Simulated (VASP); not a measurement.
```xyz
2
Lattice="3.8435 0.0000 0.0000 0.0000 3.8435 0.0000 0.0000 0.0000 3.8435" Properties=species:S:1:pos:R:3 pbc="T T T"
Cs     0.0000     0.0000     0.0000
H      1.9217     1.9217     1.9217
```

Calculation: PBE GGA, VASP's PBE PAW potentials (set 64) (plane waves; VASP). Run with 400 eV cut-off, 6×6×6 Γ-centred mesh, Gaussian smearing of 0.050 eV, potentials Cs_sv H.

What does the run give for the energy per atom (σ→0)?

| Quantity | Value |
|---|---|
| energy per atom (σ→0) | -2.223 eV/atom |

The structure comes from a computed database's CsH entry (Pm-3m); how it stands against other phases isn't given here. It was relaxed first.
